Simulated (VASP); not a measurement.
# BAs in VASP: how settings move the PBE relaxation

The PBE relaxation of rocksalt BAs is repeated with altered inputs. Which of them can be trusted? This is a trial cell built on a prototype, not taken from a measured structure, and it needn't be the compound's ground state.

The runs shown are made with VASP 6.6.1. PAW datasets, plane waves. The structure was generated, not taken from experiment, and needn't be the ground state; spin polarisation is off.

### Step 1. The structure to begin with

It is cubic, Fm-3m (No. 225); a = 4.317 Å in the conventional setting, 10.06 Å³ an atom. B has 6 As at 2.16 Å; As has 6 B at 2.16 Å.

As a file:

```cif
data_structure
_symmetry_space_group_name_H-M 'P 1'
_symmetry_Int_Tables_number 1
_cell_length_a 3.0527
_cell_length_b 3.0527
_cell_length_c 3.0527
_cell_angle_alpha 60.000
_cell_angle_beta 60.000
_cell_angle_gamma 60.000
_cell_volume 20.12
loop_
_atom_site_label
_atom_site_type_symbol
_atom_site_fract_x
_atom_site_fract_y
_atom_site_fract_z
_atom_site_occupancy
B1 B 0.00000 0.00000 0.00000 1
As1 As 0.50000 0.50000 0.50000 1
```

The PBE run on sound settings gave: energy (σ→0) -9.6200 eV, final volume 12.284 Å³/atom.

### Step 2. Variant 1

The input, INCAR:

```
ENCUT = 600.000000
EDIFF = 1.00e-07
EDIFFG = -5.00e-03
GGA = PE
PREC = Accurate
IBRION = 2
ISIF = 3
NBANDS = 11
NSW = 40
LASPH = .TRUE.
LCHARG = .FALSE.
LWAVE = .FALSE.
LREAL = .FALSE.
ISMEAR = 2
SIGMA = 0.5
ALGO = Conjugate
NELM = 80
```

The input, KPOINTS:

```
KPOINTS created by Atomic Simulation Environment
0
Gamma
10 10 10
0 0 0
```

The input, POSCAR:

```
B  As
 1.0000000000000000
     0.0000000000000000    2.1586180000000001    2.1586180000000001
     2.1586180000000001    0.0000000000000000    2.1586180000000001
     2.1586180000000001    2.1586180000000001    0.0000000000000000
 B   As
   1   1
Cartesian
  0.0000000000000000  0.0000000000000000  0.0000000000000000
  2.1586180000000001  2.1586180000000001  2.1586180000000001
```

Potentials: the recommended PBE PAW datasets, 8 valence electrons in the neutral cell.

Started as:

```
mpirun -np 1 vasp_std
```

Standard output, without the iteration lines, shortened:

```text
POSCAR found type information on POSCAR B As
 POSCAR found :  2 types and       2 ions
 LDA part: xc-table for (Slater+PW92), standard interpolation
 POSCAR, INCAR and KPOINTS ok, starting setup
 FFT: planning ... GRIDC
 FFT: planning ... GRID_SOFT
 FFT: planning ... GRID
 WAVECAR not read
 entering main loop
 gam= 0.000 g(H,U,f)=  0.350E+00 0.892E+00 0.227E-01 ort(H,U,f) = 0.000E+00 0.000E+00 0.000E+00
 gam= 0.000 trial= 0.400  step=  0.7303 mean=  0.4000
 gam= 0.019 g(H,U,f)=  0.115E-01 0.130E-01-0.406E-05 ort(H,U,f) =-0.458E-01 0.107E+00-0.334E-04
 gam= 0.019 trial= 0.433  step=  1.1115 mean=  0.4330
 gam= 0.065 g(H,U,f)=  0.154E-02 0.558E-04 0.546E-06 ort(H,U,f) = 0.960E-03-0.818E-03 0.291E-05
 gam= 0.065 trial= 0.501  step=  0.9737 mean=  0.5009
 gam= 0.061 g(H,U,f)=  0.897E-04 0.766E-05 0.884E-07 ort(H,U,f) =-0.197E-04 0.109E-04 0.291E-06
 gam= 0.061 trial= 0.548  step=  0.9729 mean=  0.5482
 gam= 0.054 g(H,U,f)=  0.485E-05 0.363E-06 0.128E-07 ort(H,U,f) =-0.140E-05 0.165E-06 0.412E-07
 gam= 0.054 trial= 0.591  step=  0.8767 mean=  0.5906
 gam= 0.064 g(H,U,f)=  0.236E-06 0.971E-07 0.310E-08 ort(H,U,f) = 0.539E-06 0.187E-06 0.739E-08
 gam= 0.064 trial= 0.619  step=  0.6268 mean=  0.6192
 gam= 0.000 g(H,U,f)=  0.397E-07 0.299E-07 0.125E-08 ort(H,U,f) = 0.833E-07 0.593E-07 0.228E-08
[... 45 lines left out ...]
  continued last = 1.891  step=  1.3435 harm=  7.1177 4th-ord=  1.3435
  continued last = 1.261  step=  1.3361 harm=  1.3343 4th-ord=  1.2712 spline=  1.3361
  steps along line     -0.84036E-04   0.84036E-04   0.84036E+00   0.28362E+01   0.18908E+01   0.12605E+01
  energies along line   0.80649E-11  -0.80649E-11  -0.75888E-07   0.21101E-07  -0.72653E-07  -0.87643E-07
 gam= 0.000 g(H,U,f)=  0.194E-07 0.212E-08 0.154E-09 ort(H,U,f) =-0.292E-07-0.506E-08 0.694E-11
 gam= 0.000 trial= 0.890  step=  0.6292 mean=  0.8899
 final diagonalization occupied
 curvature:  -0.30 expect dE=-0.938E-05 dE for cont linesearch -0.938E-05
 ZBRENT: interpolating
 opt :   0.5567  next Energy=    -9.617663 (dE=-0.465E+00)
 bond charge predicted
 wavefunctions rotated
 gam= 0.000 g(H,U,f)=  0.528E-03 0.885E-04 0.212E-05 ort(H,U,f) = 0.000E+00 0.000E+00 0.000E+00
 gam= 0.000 trial= 0.864  step=  0.8142 mean=  0.8639
 gam= 0.042 g(H,U,f)=  0.232E-04 0.278E-05 0.117E-06 ort(H,U,f) =-0.916E-05 0.303E-05-0.115E-06
 gam= 0.042 trial= 0.859  step=  1.1252 mean=  0.8589
 gam= 0.108 g(H,U,f)=  0.206E-05 0.734E-06 0.211E-07 ort(H,U,f) =-0.402E-05 0.150E-05 0.472E-07
 gam= 0.108 trial= 0.886  step=  1.0514 mean=  0.8855
 gam= 0.103 g(H,U,f)=  0.219E-06 0.672E-07 0.352E-08 ort(H,U,f) =-0.299E-06 0.136E-06 0.764E-08
 gam= 0.103 trial= 0.902  step=  0.6992 mean=  0.9021
 gam= 0.000 g(H,U,f)=  0.276E-07 0.155E-07 0.793E-09 ort(H,U,f) = 0.514E-07 0.381E-07 0.203E-08
 gam= 0.000 trial= 0.882  step=  0.3890 mean=  0.8818
 final diagonalization occupied
 curvature:  -0.28 expect dE=-0.651E-04 dE for cont linesearch -0.651E-04
 ZBRENT: accuracy reached
 trial:
```

OSZICAR:

```text
N       E                     dE             d eps       ncg     rms           ort
DAV:   1     0.157763890313E+02    0.15776E+02   -0.50791E+03   517   0.816E+02
DAV:   2    -0.893069227489E+01   -0.24707E+02   -0.23791E+02   517   0.120E+02
DAV:   3    -0.957899103234E+01   -0.64830E+00   -0.64174E+00   517   0.168E+01
DAV:   4    -0.958038734139E+01   -0.13963E-02   -0.13954E-02   517   0.765E-01
DAV:   5    -0.958038815598E+01   -0.81459E-06   -0.81465E-06   517   0.202E-02
SDA:   6    -0.866426449184E+01    0.91612E+00   -0.81465E-06   517   0.126E+01   0.000E+00
CGA:   7    -0.913733232738E+01   -0.47307E+00   -0.46182E+00   517   0.244E-01   0.614E-01
CGA:   8    -0.915161216666E+01   -0.14280E-01   -0.14231E-01   517   0.160E-02   0.145E-03
CGA:   9    -0.915239284810E+01   -0.78068E-03   -0.78267E-03   517   0.974E-04  -0.845E-05
CGA:  10    -0.915243972969E+01   -0.46882E-04   -0.47136E-04   517   0.522E-05  -0.120E-05
CGA:  11    -0.915244209725E+01   -0.23676E-05   -0.22620E-05   517   0.336E-06   0.734E-06
SDA:  12    -0.915244221815E+01   -0.12090E-06   -0.12022E-06   517   0.708E-07   0.145E-06
SDA:  13    -0.915244224517E+01   -0.27024E-07   -0.24972E-07   517   0.187E-07   0.344E-07
   1 F= -.91524422E+01 E0= -.91516149E+01  d E =-.915244E+01
       N       E                     dE             d eps       ncg     rms           ort
SDA:   1    -0.764969546084E+01    0.15027E+01    0.00000E+00   517   0.378E+01   0.000E+00
CGA:   2    -0.932409542708E+01   -0.16744E+01   -0.17043E+01   517   0.222E+00  -0.162E+00
CGA:   3    -0.942255023505E+01   -0.98455E-01   -0.98285E-01   517   0.162E-01   0.972E-03
CGA:   4    -0.943038498921E+01   -0.78348E-02   -0.78252E-02   517   0.155E-02   0.591E-04
CGA:   5    -0.943124373204E+01   -0.85874E-03   -0.85822E-03   517   0.177E-03   0.249E-05
CGA:   6    -0.943133767340E+01   -0.93941E-04   -0.94415E-04   517   0.184E-04  -0.278E-05
CGA:   7    -0.943134617769E+01   -0.85043E-05   -0.85376E-05   517   0.114E-05  -0.374E-06
CGA:   8    -0.943134662291E+01   -0.44521E-06   -0.44492E-06   517   0.575E-07   0.904E-07
SDA:   9    -0.943134662907E+01   -0.61642E-08   -0.12705E-07   517   0.216E-07   0.362E-07
   2 F= -.94313466E+01 E0= -.94278626E+01  d E =-.278904E+00
       N       E                     dE             d eps       ncg     rms           ort
SDA:   1    -0.922034310280E+01    0.21100E+00    0.00000E+00   517   0.988E+00   0.000E+00
CGA:   2    -0.959486126262E+01   -0.37452E+00   -0.37389E+00   517   0.379E-01   0.128E-01
CGA:   3    -0.961538520309E+01   -0.20524E-01   -0.20570E-01   517   0.374E-02  -0.234E-03
CGA:   4    -0.961740935009E+01   -0.20241E-02   -0.20260E-02   517   0.417E-03  -0.995E-05
CGA:   5    -0.961763745280E+01   -0.22810E-03   -0.22727E-03   517   0.313E-04   0.529E-05
CGA:   6    -0.961765340805E+01   -0.15955E-04   -0.15795E-04   517   0.190E-05   0.173E-05
CGA:   7    -0.961765435831E+01   -0.95026E-06   -0.94800E-06   517   0.939E-07   0.413E-07
SDA:   8    -0.961765444555E+01   -0.87241E-07   -0.87879E-07   517   0.217E-07  -0.343E-07
   3 F= -.96176544E+01 E0= -.96163361E+01  d E =-.465212E+00
       N       E                     dE             d eps       ncg     rms           ort
SDA:   1    -0.961732109442E+01    0.33326E-03    0.00000E+00   517   0.619E-03   0.000E+00
CGA:   2    -0.961757323142E+01   -0.25214E-03   -0.25199E-03   517   0.261E-04  -0.624E-05
CGA:   3    -0.961758742041E+01   -0.14189E-04   -0.14519E-04   517   0.281E-05  -0.247E-05
CGA:   4    -0.961758874561E+01   -0.13252E-05   -0.13390E-05   517   0.289E-06  -0.155E-06
SDA:   5    -0.961758883180E+01   -0.86194E-07   -0.95567E-07   517   0.439E-07   0.916E-07
   4 F= -.96175888E+01 E0= -.96163247E+01  d E =-.465147E+00
       N       E                     dE             d eps       ncg     rms           ort
SDA:   1    -0.961759115217E+01   -0.24066E-05    0.00000E+00   517   0.736E-07   0.000E+00
SDA:   2    -0.961759115455E+01   -0.23757E-08   -0.12814E-07   517   0.287E-07   0.450E-07
   5 F= -.96175912E+01 E0= -.96163261E+01  d E =-.232275E-05
       N       E                     dE             d eps       ncg     rms           ort
SDA:   1    -0.961759761429E+01   -0.64621E-05    0.00000E+00   517   0.853E-06   0.000E+00
SDA:   2    -0.961759785543E+01   -0.24115E-06   -0.25504E-06   517   0.899E-07   0.239E-06
SDA:   3    -0.961759785895E+01   -0.35151E-08   -0.14837E-07   517   0.436E-07   0.615E-07
   6 F= -.96175979E+01 E0= -.96163310E+01  d E =-.902714E-05
       N       E                     dE             d eps       ncg     rms           ort
SDA:   1    -0.961759789355E+01   -0.38117E-07    0.00000E+00   517   0.302E-07   0.000E+00
 trl   2    -0.961759789282E+01    0.73101E-09   -0.76440E-08   517   0.302E-07   0.231E-07
   7 F= -.96175979E+01 E0= -.96163313E+01  d E =-.338709E-07
       N       E                     dE             d eps       ncg     rms           ort
SDA:   1    -0.961759802079E+01   -0.12724E-06    0.00000E+00   517   0.152E-07   0.000E+00
 trl   2    -0.961759802069E+01    0.10380E-09   -0.79737E-08   517   0.152E-07   0.152E-07
SDA:   3    -0.961759802029E+01    0.50238E-09   -0.79737E-08   517   0.157E-07   0.152E-07
   8 F= -.96175980E+01 E0= -.96163313E+01  d E =-.161342E-06
       N       E                     dE             d eps       ncg     rms           ort
SDA:   1    -0.961759826717E+01   -0.24638E-06    0.00000E+00   517   0.193E-07   0.000E+00
 trl   2    -0.961759826609E+01    0.10849E-08   -0.57104E-08   517   0.193E-07   0.164E-07
SDA:   3    -0.961759826478E+01    0.23952E-08   -0.57104E-08   517   0.120E-07   0.150E-07
   9 F= -.96175983E+01 E0= -.96163315E+01  d E =-.405827E-06
       N       E                     dE             d eps       ncg     rms           ort
SDA:   1    -0.961759876978E+01   -0.50261E-06    0.00000E+00   517   0.249E-07   0.000E+00
 trl   2    -0.961759876807E+01    0.17118E-08   -0.70909E-08   517   0.249E-07   0.215E-07
SDA:   3    -0.961759876762E+01    0.21599E-08   -0.70909E-08   517   0.163E-07   0.199E-07
  10 F= -.96175988E+01 E0= -.96163318E+01  d E =-.908676E-06
       N       E                     dE             d eps       ncg     rms           ort
SDA:   1    -0.961759975720E+01   -0.98741E-06    0.00000E+00   517   0.519E-07   0.000E+00
SDA:   2    -0.961759975865E+01   -0.14586E-08   -0.45556E-08   517   0.337E-07   0.416E-07
  11 F= -.96175998E+01 E0= -.96163326E+01  d E =-.189971E-05
       N       E                     dE             d eps       ncg     rms           ort
SDA:   1    -0.961760170179E+01   -0.19446E-05    0.00000E+00   517   0.148E-06   0.000E+00
SDA:   2    -0.961760171818E+01   -0.16390E-07   -0.18993E-07   517   0.728E-07   0.103E-06
  12 F= -.96176017E+01 E0= -.96163339E+01  d E =-.385923E-05
       N       E                     dE             d eps       ncg     rms           ort
SDA:   1    -0.961760545288E+01   -0.37511E-05    0.00000E+00   517   0.443E-06   0.000E+00
SDA:   2    -0.961760554062E+01   -0.87738E-07   -0.78422E-07   517   0.152E-06   0.255E-06
  13 F= -.96176055E+01 E0= -.96163366E+01  d E =-.768167E-05
       N       E                     dE             d eps       ncg     rms           ort
SDA:   1    -0.961761241163E+01   -0.69588E-05    0.00000E+00   517   0.147E-05   0.000E+00
SDA:   2    -0.961761283048E+01   -0.41885E-06   -0.35903E-06   517   0.275E-06   0.606E-06
SDA:   3    -0.961761287055E+01   -0.40073E-07   -0.40365E-07   517   0.134E-06   0.190E-06
  14 F= -.96176129E+01 E0= -.96163417E+01  d E =-.150116E-04
       N       E                     dE             d eps       ncg     rms           ort
SDA:   1    -0.961762440769E+01   -0.11577E-04    0.00000E+00   517   0.464E-05   0.000E+00
SDA:   2    -0.961762599069E+01   -0.15830E-05   -0.13886E-05   517   0.472E-06   0.128E-05
SDA:   3    -0.961762607888E+01   -0.88198E-07   -0.84172E-07   517   0.211E-06   0.310E-06
  15 F= -.96176261E+01 E0= -.96163505E+01  d E =-.282199E-04
       N       E                     dE             d eps       ncg     rms           ort
SDA:   1    -0.961764023402E+01   -0.14243E-04    0.00000E+00   517   0.168E-04   0.000E+00
CGA:   2    -0.961764658025E+01   -0.63462E-05   -0.58653E-05   517   0.957E-06   0.257E-05
SDA:   3    -0.961764683981E+01   -0.25956E-06   -0.23753E-06   517   0.338E-06   0.598E-06
SDA:   4    -0.961764689760E+01   -0.57795E-07   -0.59450E-07   517   0.177E-06   0.240E-06
  16 F= -.96176469E+01 E0= -.96163627E+01  d E =-.490387E-04
       N       E                     dE             d eps       ncg     rms           ort
SDA:   1    -0.961764024190E+01    0.65979E-05    0.00000E+00   517   0.626E-04   0.000E+00
CGA:   2    -0.961766479053E+01   -0.24549E-04   -0.23617E-04   517   0.275E-05   0.470E-05
SDA:   3    -0.961766583704E+01   -0.10465E-05   -0.91279E-06   517   0.601E-06   0.121E-05
SDA:   4    -0.961766601176E+01   -0.17472E-06   -0.15697E-06   517   0.221E-06   0.350E-06
SDA:   5    -0.961766605190E+01   -0.40145E-07   -0.43199E-07   517   0.119E-06   0.160E-06
  17 F= -.96176661E+01 E0= -.96163647E+01  d E =-.681930E-04
```

Parts of OUTCAR:

```text
k-points           NKPTS =     47   k-points in BZ     NKDIM =     47   number of bands    NBANDS=     11

   NELECT =       8.0000    total number of electrons

   dimension x,y,z NGX =    24 NGY =   24 NGZ =   24
   dimension x,y,z NGXF=    48 NGYF=   48 NGZF=   48

  energy-cutoff  :      600.00
  volume of cell :       24.55
      direct lattice vectors                 reciprocal lattice vectors
     0.000000000  2.306694537  2.306694537    -0.216760387  0.216760387  0.216760387
     2.306694537  0.000000000  2.306694537     0.216760387 -0.216760387  0.216760387
     2.306694537  2.306694537  0.000000000     0.216760387  0.216760387 -0.216760387

 k-points in reciprocal lattice and weights: KPOINTS created by Atomic Simulation Env
   0.00000000  0.00000000  0.00000000       0.001
   0.10000000  0.00000000  0.00000000       0.008
   0.20000000  0.00000000  0.00000000       0.008
   0.30000000  0.00000000  0.00000000       0.008
   0.40000000  0.00000000  0.00000000       0.008
   0.50000000  0.00000000  0.00000000       0.004
   0.10000000  0.10000000  0.00000000       0.006
   0.20000000  0.10000000  0.00000000       0.024
[... 39 more k-points ...]

 E-fermi :   7.2773

 k-point     1 :       0.0000    0.0000    0.0000
  band No.  band energies     occupation
      1      -8.6282      2.00000
      2       7.2589      1.08041
      3       7.2589      1.08041
      4       7.2589      1.08040
      5      10.7290      0.00000
      6      14.9449      0.00000
      7      14.9449      0.00000
      8      14.9449      0.00000
      9      16.1412      0.00000
     10      16.1412      0.00000
     11      16.1412      0.00000

 k-point     2 :       0.1000    0.0000    0.0000
  band No.  band energies     occupation
      1      -8.4377      2.00000
      2       5.9236      1.99796
      3       7.2450      1.13847
      4       7.2450      1.13846
      5      11.3550      0.00000
      6      14.0291      0.00000
      7      14.0291      0.00000
      8      14.6365      0.00000
      9      16.0589      0.00000
     10      16.5654      0.00000
     11      16.5654      0.00000

 k-point     3 :       0.2000    0.0000    0.0000
  band No.  band energies     occupation
      1      -7.8705      2.00000
      2       3.4966      2.00000
      3       7.2577      1.08507
      4       7.2577      1.08507
      5      11.7432      0.00000
      6      12.3774      0.00000
      7      12.3774      0.00000
      8      13.9924      0.00000
      9      16.7526      0.00000
     10      17.7509      0.00000
     11      17.7509      0.00000

 k-point     4 :       0.3000    0.0000    0.0000
  band No.  band energies     occupation
      1      -6.9460      2.00000
      2       1.0033      2.00000
      3       7.4076      0.47872
      4       7.4076      0.47871
      5      10.7972      0.00000
      6      10.7972      0.00000
      7      11.6233      0.00000
      8      13.3540      0.00000
      9      18.2732      0.00000
     10      19.5741      0.00000
     11      19.5741      0.00000

[... the tables of k-points 5 to 47 left out ...]

  Total        0.0048629      0.0048629      0.0048629     -0.0000000     -0.0000000     -0.0000000
  in kB        0.3173989      0.3173989      0.3173989     -0.0000000     -0.0000000     -0.0000000
  external PRESSURE =       0.3173989 kB  Pullay stress =       0.0000000 kB

 POSITION                                       TOTAL-FORCE (eV/Angst)
 -----------------------------------------------------------------------------------
      0.00000      0.00000      0.00000         0.000000      0.000000      0.000000
      2.30669      2.30669      2.30669        -0.000000     -0.000000     -0.000000
 -----------------------------------------------------------------------------------
    total drift:                                0.000000     -0.000000     -0.000000

  FREE ENERGIE OF THE ION-ELECTRON SYSTEM (eV)
  ---------------------------------------------------
  free  energy   TOTEN  =        -9.6176660519 eV

  energy  without entropy=       -9.6124607350  energy(sigma->0) =       -9.61636472
```

CONTCAR

```
B  As
   1.00000000000000
     0.0000000000000000    2.3066945373788719    2.3066945373788719
     2.3066945373788719    0.0000000000000000    2.3066945373788719
     2.3066945373788719    2.3066945373788719    0.0000000000000000
  B               As
     1     1
Direct
     0.0000000000000000    0.0000000000000000    0.0000000000000000
     0.5000000000000000    0.5000000000000000    0.5000000000000000

  0.00000000E+00  0.00000000E+00  0.00000000E+00
  0.00000000E+00  0.00000000E+00  0.00000000E+00
```

Run time: 82 s. Hardware: 1 MPI rank of Intel Xeon Platinum 8488C, shared host; peak memory 0.16 GiB.

Step by step:

| step | energy change (meV/atom) | largest force (eV/Å) | pressure (GPa) | volume (Å³/atom) |
| --- | --- | --- | --- | --- |
| 1 | 0.0 | 0.0000 | 40.14 | 10.058 |
| 2 | -139.5 | 0.0000 | -13.66 | 14.191 |
| 3 | -232.6 | 0.0000 | -0.14 | 12.289 |
| 4 | -232.6 | 0.0000 | 0.37 | 12.242 |
| 5 | -232.6 | 0.0000 | 0.36 | 12.242 |
| 6 | -232.6 | 0.0000 | 0.35 | 12.244 |
| 7 | -232.6 | 0.0000 | 0.35 | 12.244 |
| 8 | -232.6 | 0.0000 | 0.35 | 12.244 |
| 9 | -232.6 | 0.0000 | 0.35 | 12.244 |
| 10 | -232.6 | 0.0000 | 0.34 | 12.244 |
| 11 | -232.6 | 0.0000 | 0.34 | 12.244 |
| 12 | -232.6 | 0.0000 | 0.33 | 12.244 |
| 13 | -232.6 | 0.0000 | 0.32 | 12.245 |
| 14 | -232.6 | 0.0000 | 0.30 | 12.247 |
| 15 | -232.6 | 0.0000 | 0.26 | 12.251 |
| 16 | -232.6 | 0.0000 | 0.19 | 12.259 |
| 17 | -232.6 | 0.0000 | 0.03 | 12.274 |

Changed: ISMEAR = 2, SIGMA = 0.5, ALGO = Conjugate, NELM = 80. VASP runs to the end. Against the reference the energy moves by +1.8 meV/atom.

(Continued in part 2 of 2.)
